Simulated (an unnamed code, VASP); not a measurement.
**Ti in two plane-wave programs**

One calculation is typed for both programs; each brings its own data sets and cutoff. How far apart do they land? The cell is taken from a series of runs on this material, whose earlier steps may have relaxed or scaled it; both programs get it as it stands.

Program: the unnamed code. Level of theory: plane waves, with VASP 6.6.1 beside it; single point at LDA. Results are calculated unless marked as measured.

## (1) Set-up

The structure is triclinic, space group P-1 (No. 2). The conventional cell has a = 2.740 Å, b = 5.247 Å, c = 6.897 Å, α = 78.02°, β = 82.39°, γ = 79.98°. Nearest to Ti lie 8 Ti at 2.74 to 2.80 Å. Nearest to Ti lie 10 Ti at 2.73 to 3.06 Å. Nearest to Ti lie 8 Ti at 2.68 to 2.74 Å. Nearest to Ti lie 9 Ti at 2.68 to 3.05 Å.

## (2) the unnamed code: single point, LDA

The unnamed code runs on its PAW soft_1 files.

A single point gives forces, pressure and levels at one fixed geometry, so differences don't come from the geometry; what else differs is listed under the comparison.

input.yaml reads:

```yaml
crystal:
  lattice:
    - [1.5821734396, -1.5821734396, -1.5821734396]
    - [-4.7465203189, -1.5821734396, -1.5821734396]
    - [-1.5821734396, 4.7465203189, -4.7465203189]
  atoms:
    - { symbol: Ti, position: [0.1666663852, 0.8333333751, 0.6666667186] }
    - { symbol: Ti, position: [0.3566108311, 0.6632138558, 0.3290391374] }
    - { symbol: Ti, position: [0.6666669481, 0.3333332916, 0.6666666147] }
    - { symbol: Ti, position: [0.5232769349, 0.4965472726, -0.0042940921] }
    - { symbol: Ti, position: [0.8100558355, 0.1701194775, 0.3376275292] }
    - { symbol: Ti, position: [-0.0232769349, 0.0034527274, 0.0042940921] }
kpoints:
  mp_grid: { grid: [14, 8, 6] }
hamiltonian:
  xc: lda
  pseudopotentials: { kind: paw, paw: { folder: soft_1 }, xc_functional: pbe }
scf:
  occupations: { method: methfessel_paxton, width: 0.2 }
output:
  forces: true
  stress: true
  eigenvalues: true
```

Started as:

```console
$ dft run input.yaml --threads 8 --pin off --max-ram 16384MiB --backend cpu --events-out ev --progress --plain --runs-dir out
```

Numbers of over 12 decimals in the logs are rounded to 6 here.

The log of the run:

```text
Warning: the atoms were moved onto the symmetric positions of the space group found under crystal.symmetry.tolerance 1.0e-5 (fractional; no operation is sought that the atoms, as they stand in a round, miss by more than twice it, and no atom is moved by as much as it), and the run uses the moved positions. Before a round's move an operation carried an atom to 1.93e-6 Å from where it should land, the largest such dist [...]
Engine: dft, x86_64-unknown-linux-gnu
Pseudopotentials: kind: paw
Pseudopotential: Ti, paw, valence charge 12, recommended cutoff 420 eV (normal), soft_1/Ti.paw
Functional definition: SPW92
  exchange = slater_x
  correlation = pw_c
Crystal: 6 atoms, lattice volume = 95.055 Å³
Basis set: ecut = 420 eV, 1859 PW (Γ)
Bands: 44, of which v1, the nominal top of the filled ones, is band 36 counted from 1 (35 counted from 0)
Symmetry: 2 space group operations
Space group: P-1 (ITA 2), of the structure as read, at distance tolerance 4.6e-5 Å
k-points: 340 of 672
Non-local potential: Ti, projectors of the file, l = 0: 3, l = 1: 2, l = 2: 3, l = 3: 1
PAW form: soft (Blöchl's): semilocal exchange-correlation on the pseudo side does not see the compensation charge
PAW frozen core: Ti, regenerated for the run's functional, and the local potential with it (the file was generated under x = pbe(κ = 0.804, μ = 0.219515), c = pbe(β = 0.066725))
PAW one-centre angular grid: Ti, 590 points (default); XC on 64 Gauss nodes
Initial density: superposition of atomic densities (chi_scale 0.1, normalization cell)
Initial wavefunctions: pseudopotential atomic-orbital guess
Functional: x = slater, c = lda
SCF iter   1: F=—  HF=-14702.355972 eV  |F-HF|=—  |Δ(HF+E_count)|=         —  Δρ=5.48e-2  dr2=3.13e0  ethr=3.10e-3  ⟨swp⟩=5.0  Hψ=50245  notcnv=0
preconditioner: auto → Kerker (q_TF=auto, 2.605 Å⁻¹)  [metal: Δε(μ)=0.000 eV  Ē_g=2.706 eV  σ=0.200 eV  W_gap=0.00  n_scr=26 (ndim 8)  ℏωp=18.7 eV  f_vac=0.000  D(μ)=11.75/eV (n_scr^D=160)]
SCF iter   2: F=—  HF=-14701.546615 eV  |F-HF|=—  |Δ(HF+E_count)|=   8.09e-1  S|Δr|=    0.00e0  Δρ=2.50e-2  dr2=6.92e-1  ethr=3.10e-3  ⟨swp⟩=2.0  Hψ=23700  notcnv=0  defer=24
SCF iter   3: F=—  HF=-14701.338861 eV  |F-HF|=—  |Δ(HF+E_count)|=   2.08e-1  S|Δr|=    0.00e0  Δρ=3.93e-3  dr2=1.01e-2  ethr=9.61e-4  ⟨swp⟩=2.6  Hψ=25354  notcnv=0  defer=24
SCF iter   4: F=—  HF=-14701.339879 eV  |F-HF|=—  |Δ(HF+E_count)|=   1.02e-3  S|Δr|=    0.00e0  Δρ=7.82e-4  dr2=8.02e-4  ethr=1.41e-5  ⟨swp⟩=2.0  Hψ=18983  notcnv=0  defer=23
SCF iter   5: F=—  HF=-14701.339782 eV  |F-HF|=—  |Δ(HF+E_count)|=   9.70e-5  S|Δr|=    0.00e0  Δρ=1.51e-4  dr2=1.39e-5  ethr=1.11e-6  ⟨swp⟩=2.0  Hψ=18388  notcnv=0  defer=23
SCF iter   6: F=—  HF=-14701.339783 eV  |F-HF|=—  |Δ(HF+E_count)|=   1.12e-6  S|Δr|=    0.00e0  Δρ=2.56e-5  dr2=3.32e-7  ethr=1.93e-8  ⟨swp⟩=2.5  Hψ=26173  notcnv=0  defer=23
SCF iter   7: F=-14701.339783 eV  HF=-14701.339783 eV  |F-HF|=3.24e-8  |Δ(HF+E_count)|=   4.53e-8  S|Δr|=    0.00e0  Δρ=7.02e-6  dr2=4.15e-8  ethr=1.39e-10  ⟨swp⟩=7.7  Hψ=52984  notcnv=0
SCF 1 converged in 7 iterations: F = -14701.339783 eV  dr2 = 4.15e-8
  greatest PAW one-centre occupation: 0.998 electrons in one spin orbital (limit 2), on the Ti atom at site 0 (counted from 0), in its partial waves of l = 0
SCF converged after 7 iterations
Stability not checked: this state was not tested for a lower state beside it, because cold or Methfessel-Paxton smearing, or corrected tetrahedra, fill the levels in a way that the test cannot read (fill_not_monotonic; see scf.lower_state_search)
Free energy (F): -14701.339783 eV
Harris-Foulkes:  -14701.339783 eV  (|F-HF|=3.24e-8)
Internal energy: -14701.343712 eV  (E = F + TS)
E sigma→0 (E₀):  -14701.340765 eV
Entropy (-TS):   0.003929 eV (0.655 meV/atom)
Fermi energy:    14.192618 eV
Step filling:    the computed levels leave a gap of 0.0003 eV = 0.0 smearing widths at the electron count; against every level under it full and every level over it empty, smearing changes F+E_penalty+E_count by +2.484 meV and its σ→0 estimate by +1.502 meV
--- Per-component energies (eV) ---
  E_band       = -838.738676
  E_kinetic    = 1702.545078
  E_local      = -4966.210058  (includes V_loc(G=0)·N_el)
  E_nonlocal   = 393.139081
  E_hartree    = 1981.381775
  E_xc         = -694.366949
  E_vxc        = -874.970520  (∫ρ·V_xc dr)
  E_paw        = -5967.080001  (= ΣΔE_a)
  E_vpaw       = -1056.013989  (= ΣTr[D̂ρ^β])
  E_aug_tail   = -0.000487  (compensation charges beyond the density's cutoff)
  E_ewald      = -7152.707855
  E_core_change = 1.955704  (= ΣΔE_core)
  E_smearing   = 0.003929  (= −TS)
  E_closure    = -0.000000  (closes the sum)
  Σ components = -14701.339783   (vs F -14701.339783, Δ=0.00e0)
--- Forces (eV/Å), atoms counted from 1 ---
  atom   1  Ti     0.00000000     0.00000000     0.00000000
  atom   2  Ti     0.05642232    -0.08745796    -0.02196943
  atom   3  Ti     0.00000000     0.00000000     0.00000000
  atom   4  Ti     0.12305681    -0.08898902    -0.03620843
  atom   5  Ti    -0.12305681     0.08898902     0.03620843
  atom   6  Ti    -0.05642232     0.08745796     0.02196943
  max |Σ_I F_I| component: 1.39e-17 eV/Å
--- Stress (GPa, compression-positive) ---
        0.023167      -0.398839      -0.206266
       -0.398841       0.120329       0.022714
       -0.206266       0.022714       0.150385
  P = ⅓ Tr σ = 0.0980 GPa (0.980 kbar)
--- Band table (eV; the first three rows and the last of 340) ---
  k-point 0: bands = [... 32 lower, 13.7323, 14.0189, 14.0259, 14.4175, 14.4249, 14.6742, 14.6745, 15.2037, ... 4 higher]
  k-point 1: bands = [... 32 lower, 13.7210, 13.8349, 14.1832, 14.2610, 14.5945, 14.9737, 15.0121, 15.1698, ... 4 higher]
  k-point 2: bands = [... 32 lower, 13.6937, 13.7537, 14.1880, 14.5255, 14.7770, 14.9686, 15.0223, 15.1511, ... 4 higher]
  k-point 339: bands = [... 32 lower, 13.6979, 13.6998, 14.0276, 14.0486, 14.3280, 14.3372, 14.6391, 14.6417, ... 4 higher]
```

Wall time 3.5 s (8 threads of AMD EPYC 9B45 (Zen 5), shared host); peak memory 1.3 GiB.

In the SCF lines HF is the Harris–Foulkes energy and dr2 the Hartree energy of the density residual, in eV; the loop may stop once dr2 is under the threshold and the program's other checks hold. Hψ counts applications of the Hamiltonian.

The run ends at a pressure of 0.10 GPa, with forces up to 0.16 eV/Å.

## (3) VASP: single point, LDA

The same cell, functional (in two slightly different forms), mesh and smearing now go to VASP, with its own data sets and cutoff.

Lines of VASP's logs that name or quote its potential files are left out.

INCAR reads:

```
SYSTEM = Ti
PREC = Accurate
ENCUT = 500
EDIFF = 1E-06
NELM = 120
ISMEAR = 1
SIGMA = 0.2
LREAL = .FALSE.
ALGO = Normal
GGA = PW92
NBANDS = 44
LASPH = .TRUE.
LORBIT = 11
LWAVE = .FALSE.
LCHARG = .FALSE.
ISIF = 2
GGA_COMPAT = .FALSE.
KPAR = 2
```

POSCAR reads:

```
Ti
1.0
    1.5821734396     -1.5821734396     -1.5821734396
   -4.7465203189     -1.5821734396     -1.5821734396
   -1.5821734396      4.7465203189     -4.7465203189
Ti
6
Direct
    0.1666663852      0.8333333751      0.6666667186
    0.3566102682      0.6632139393      0.3290392413
    0.6666663852      0.3333333751      0.6666667186
    0.5232769349      0.4965472726      0.9957059080
    0.8100558355      0.1701194775      0.3376275292
    0.9767225022      0.0034528109      0.0042941960
```

KPOINTS reads:

```
Automatic mesh
0
Gamma
14 8 6
0 0 0
```

PAW data sets: Ti_sv (LDA family, release 64).

Started as:

```console
$ mpirun -np 2 vasp_std
```

The log of the run:

```text
[banner, memory and clock lines left out]
running    2 mpi-ranks, on    1 nodes
 distrk:  each k-point on    1 cores,    2 groups
 distr:  one band on    1 cores,    1 groups

 POSCAR found type information on POSCAR Ti
 POSCAR found :  1 types and       6 ions
|                                                                             |
|               ----> ADVICE to this user running VASP <----                  |
|                                                                             |
|     You enforced a specific xc type in the INCAR file but a different       |
|     [... a line on the potential file left out ...]
|     I HOPE YOU KNOW WHAT YOU ARE DOING!                                     |
|                                                                             |

 LDA part: xc-table for (Slater(with rela. corr.)+PW92), standard interpolation
 POSCAR, INCAR and KPOINTS ok, starting setup
 FFT: planning ... GRIDC
 FFT: planning ... GRID_SOFT
 FFT: planning ... GRID
 WAVECAR not read
 entering main loop
       N       E                     dE             d eps       ncg     rms          rms(c)
DAV:   1     0.978405684313E+03    0.97841E+03   -0.35260E+04 29920   0.202E+03
DAV:   2     0.766524318674E+02   -0.90175E+03   -0.88854E+03 29924   0.620E+02
DAV:   3    -0.397428941433E+02   -0.11640E+03   -0.11282E+03 46928   0.189E+02
DAV:   4    -0.551091025007E+02   -0.15366E+02   -0.15119E+02 44584   0.605E+01
DAV:   5    -0.560138295199E+02   -0.90473E+00   -0.90112E+00 46488   0.128E+01    0.216E+01
DAV:   6    -0.506381775717E+02    0.53757E+01   -0.20912E+01 37940   0.343E+01    0.577E+00
DAV:   7    -0.511910188064E+02   -0.55284E+00   -0.72086E+00 40912   0.211E+01    0.719E+00
DAV:   8    -0.506567001448E+02    0.53432E+00   -0.40260E+00 41196   0.119E+01    0.343E+00
DAV:   9    -0.507920457241E+02   -0.13535E+00   -0.10778E+00 39220   0.866E+00    0.333E+00
DAV:  10    -0.507500300331E+02    0.42016E-01   -0.12230E+00 38616   0.917E+00    0.164E+00
DAV:  11    -0.507279520646E+02    0.22078E-01   -0.19800E-01 38452   0.409E+00    0.575E-01
DAV:  12    -0.507243526670E+02    0.35994E-02   -0.39979E-02 38880   0.199E+00    0.211E-01
DAV:  13    -0.507244472923E+02   -0.94625E-04   -0.42061E-03 38916   0.577E-01    0.122E-01
DAV:  14    -0.507244646210E+02   -0.17329E-04   -0.11931E-03 45680   0.261E-01    0.262E-02
DAV:  15    -0.507244606186E+02    0.40024E-05   -0.14598E-04 39124   0.105E-01    0.182E-02
DAV:  16    -0.507244580303E+02    0.25883E-05   -0.15889E-05 38176   0.340E-02    0.523E-03
DAV:  17    -0.507244577385E+02    0.29176E-06   -0.11307E-06 19304   0.906E-03
   1 F= -.50724458E+02 E0= -.50725809E+02  d E =0.405230E-02
```

From OUTCAR (step 3):

```text
ion  position               nearest neighbor table
   1  0.167  0.833  0.667-   3 2.74   3 2.74   5 2.75   4 2.75   2 2.80   6 2.80
   2  0.357  0.663  0.329-   3 2.73   4 2.74   5 2.74   5 2.75   6 2.77   1 2.80
   3  0.667  0.333  0.667-   4 2.68   5 2.68   2 2.73   6 2.73   1 2.74   1 2.74
   4  0.523  0.497  0.996-   3 2.68   5 2.72   2 2.74   6 2.74   6 2.75   1 2.75
   5  0.810  0.170  0.338-   3 2.68   4 2.72   6 2.74   2 2.74   2 2.75   1 2.75
   6  0.977  0.003  0.004-   3 2.73   5 2.74   4 2.74   4 2.75   2 2.77   1 2.80

  LATTYP: Found a triclinic cell.
 ALAT       =     7.0756947264
 B/A-ratio  =     1.3416407865
 C/A-ratio  =     2.7838821814
 COS(alpha) =     0.0267739776
 COS(beta)  =     0.6825001477
 COS(gamma) =     0.7453559925

 Subroutine GETGRP returns: Found  2 space group operations
 (whereof  1 operations were pure point group operations)

The static configuration has the point symmetry C_1 .
 The point group associated with its full space group is S_2 .

 Found    340 irreducible k-points:

   k-points           NKPTS =    340   k-points in BZ     NKDIM =    340   number of bands    NBANDS=     44

   dimension x,y,z NGX =    20 NGY =   40 NGZ =   50
   dimension x,y,z NGXF=    40 NGYF=   80 NGZF=  100

   ENCUT  =  500.0 eV  36.75 Ry    6.06 a.u.   5.00  9.57 12.57*2*pi/ulx,y,z

   NELECT =      72.0000    total number of electrons

 k-points in reciprocal lattice and weights: Automatic mesh
   0.00000000  0.00000000  0.00000000       0.001
   0.07142857  0.00000000 -0.00000000       0.003
   0.14285714 -0.00000000  0.00000000       0.003
   0.21428571  0.00000000 -0.00000000       0.003
   0.28571429 -0.00000000 -0.00000000       0.003
   0.35714286 -0.00000000  0.00000000       0.003
   0.42857143  0.00000000 -0.00000000       0.003
   0.50000000 -0.00000000  0.00000000       0.001
  -0.00000000  0.12500000  0.00000000       0.003
[...]
0.42857143  0.50000000  0.50000000       0.003
   0.50000000  0.50000000  0.50000000       0.001

 average (electrostatic) potential at core
       1 -71.3117       2 -71.2892       3 -71.2005       4 -71.2333       5 -71.2333
       6 -71.2892

 E-fermi :   8.8357

 k-point     1 :       0.0000    0.0000    0.0000
  band No.  band energies     occupation
    ...
     31       8.2945      2.00088
     32       8.3599      2.00391
     33       8.3736      2.00517
     34       8.6576      2.01954
     35       8.6646      2.00588
     36       9.0674     -0.06944
     37       9.0749     -0.07064
     38       9.3211     -0.00319
     39       9.3211     -0.00319
     40       9.8394     -0.00000
    ...

 k-point     2 :       0.0714    0.0000   -0.0000
  band No.  band energies     occupation
    ...
     31       8.2101      2.00009
     32       8.3548      2.00351
     33       8.5779      2.06975
     34       8.7109      1.86122
     35       8.7536      1.63433
     36       8.9723      0.09252
     37       8.9993      0.01117
     38       9.2118     -0.02308
     39       9.2230     -0.01954
     40       9.8139     -0.00000
    ...

 k-point     3 :       0.1429   -0.0000    0.0000
  band No.  band energies     occupation
    ...
     32       8.4762      2.02905
     33       8.5066      2.04193
     34       8.6754      1.98100
     35       8.8120      1.19968
     36       8.8369      0.99001
     37       9.0587     -0.06661
     38       9.0937     -0.06973
     39       9.2421     -0.01441
     40       9.4199     -0.00029
     41       9.6558     -0.00000
    ...

  Total       -0.1773615     -0.1242508     -0.0996138     -0.2358338      0.0155780     -0.1224276
  in kB       -2.9894854     -2.0942875     -1.6790224     -3.9750543      0.2625727     -2.0635566
  external PRESSURE =      -2.2542651 kB  Pullay stress =       0.0000000 kB

  energy-cutoff  :      500.00
  volume of cell :       95.05
      direct lattice vectors                 reciprocal lattice vectors
     1.582173440 -1.582173440 -1.582173440     0.158010490 -0.210680653 -0.263350816
    -4.746520319 -1.582173440 -1.582173440    -0.158010490 -0.105340326 -0.052670163
    -1.582173440  4.746520319 -4.746520319     0.000000000  0.105340326 -0.105340326

 POSITION                                       TOTAL-FORCE (eV/Angst)
 -----------------------------------------------------------------------------------
     -4.74652      1.58217     -4.74652        -0.000000     -0.000000     -0.000000
     -3.10434     -0.05175     -3.17533         0.056315     -0.086848     -0.022029
     -1.58217      1.58217     -4.74652        -0.000000     -0.000000     -0.000000
     -3.10434      3.11260     -6.33968         0.121789     -0.087913     -0.036242
     -0.06001      0.05175     -3.15336        -0.121789      0.087913      0.036242
      1.52216     -1.53042     -1.57119        -0.056315      0.086848      0.022029
 -----------------------------------------------------------------------------------
    total drift:                               -0.039180     -0.019520      0.039053

  FREE ENERGIE OF THE ION-ELECTRON SYSTEM (eV)
  ---------------------------------------------------
  free  energy   TOTEN  =       -50.7244577385 eV

  energy  without entropy=      -50.7285100393  energy(sigma->0) =      -50.72580851

 total charge
# of ion       s       p       d       tot
------------------------------------------
    1        2.263   6.122   2.007  10.391
    2        2.264   6.121   2.016  10.401
    3        2.266   6.120   2.044  10.430
    4        2.266   6.120   2.035  10.421
    5        2.266   6.120   2.035  10.421
    6        2.264   6.121   2.016  10.401
--------------------------------------------------
tot         13.588  36.724  12.154  62.466

[... 3 further parts left out ...]
```

The run ends at a pressure of -0.23 GPa, with forces up to 0.15 eV/Å.

## (4) Differences

Known differences besides the PAW data sets themselves: the cutoff is 420 eV in the unnamed code and 500 eV in VASP; the unnamed code makes its cores anew for this functional, VASP keeps those of its LDA data sets. Total energies have different zeros and are not compared.

Both answers:

```
      quantity  unnamed  VASP  difference
pressure (GPa)    0.10  -0.23       +0.32
```

Forces (eV/Å; atoms numbered as in POSCAR):

```
atom        unnamed x, y, z           VASP x, y, z
 Ti1    0.000, 0.000, 0.000    0.000, 0.000, 0.000
 Ti2  0.056, -0.087, -0.022  0.056, -0.087, -0.022
 Ti3    0.000, 0.000, 0.000    0.000, 0.000, 0.000
 Ti4  0.123, -0.089, -0.036  0.122, -0.088, -0.036
 Ti5   -0.123, 0.089, 0.036   -0.122, 0.088, 0.036
 Ti6   -0.056, 0.087, 0.022   -0.056, 0.087, 0.022
```

The forces differ by 0.6 meV/Å r.m.s., which is 0.9 % of the r.m.s. force of 0.06 eV/Å (both taken over all components).

(Part 1 of 2 ends here.)

[Lines on the potential files, build, host, timing and source positions are cut from VASP's logs without a mark.]

[Logs are printed without paths, hosts, clocks, repeated set-up lines and the standing remarks that a program may print on its own settings, such as how far it seeks lower states.]

[Hosts, paths, dates, database ids (printed as entryN), source tags and the programs' standing remarks are cut or masked in the printed files.]
